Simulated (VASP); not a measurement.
VASP runs on CaCd$_{3}$O$_{4}$ (space group Cmmm) share one base input (LDA (Ceperley-Alder, Perdew-Zunger), plane waves, VASP's LDA PAW potentials (set 64)) and change the settings named in each case.

INCAR:
```
SYSTEM = CaCd3O4
PREC = Accurate
ENCUT = 400
EDIFF = 1E-6
NELM = 100
ALGO = Normal
LREAL = .FALSE.
LASPH = .TRUE.
ISMEAR = 0
SIGMA = 0.136
LMAXMIX = 4
LWAVE = .FALSE.
LCHARG = .FALSE.
ISIF = 2
```

File KPOINTS:
```
Automatic mesh
0
Gamma
4 4 7
0 0 0
```

File POSCAR:
```
CaCd3O4
1
    3.3336500000    -4.7338900000     0.0000000000
    3.3336500000     4.7338900000     0.0000000000
    0.0000000000     0.0000000000     3.3704800000
Ca Cd O
1 3 4
Direct
  0.5000000000   0.5000000000   0.0000000000
  0.0000000000   0.5000000000   0.5000000000
  0.5000000000   0.0000000000   0.5000000000
  0.0000000000   0.0000000000   0.0000000000
  0.2494400000   0.7505600000   0.0000000000
  0.7505600000   0.2494400000   0.0000000000
  0.7485300000   0.7485300000   0.5000000000
  0.2514700000   0.2514700000   0.5000000000
```

POTCAR, in this order: Ca_sv Cd O (LDA.64 set). Program: vasp_std.

```tsv
change	E(σ→0) (eV/atom)	pressure (GPa)	−TS (eV)
base run	-5.2907	-10.60	-0.0019
GGA = PS, POTCAR Ca_sv Cd O (PBE.64 set)	-4.8841	-5.96	-0.0020
GGA_COMPAT = .FALSE., LNONCOLLINEAR = .TRUE., LSORBIT = .TRUE., MAGMOM = 0.0 0.0 0.0 0.0 0.0 0.0 0.0 0.0 0.0 0.0 0.0 0.0 0.0 0.0 0.0 0.0 0.0 0.0 0.0 0.0 0.0 0.0 0.0 0.0, program vasp_ncl	-5.3011	-10.62	-0.0019
KPOINTS 3×3×4 Γ-centred mesh	-5.2883	-10.55	-0.0054
```
 Energies of different potentials or functionals have different zeros.  At this cut-off the pressure may carry a Pulay error.

The structure comes from a computed database's CaCd3O4 entry (Cmmm); how it stands against other phases isn't given here. The cell was not relaxed at this level.
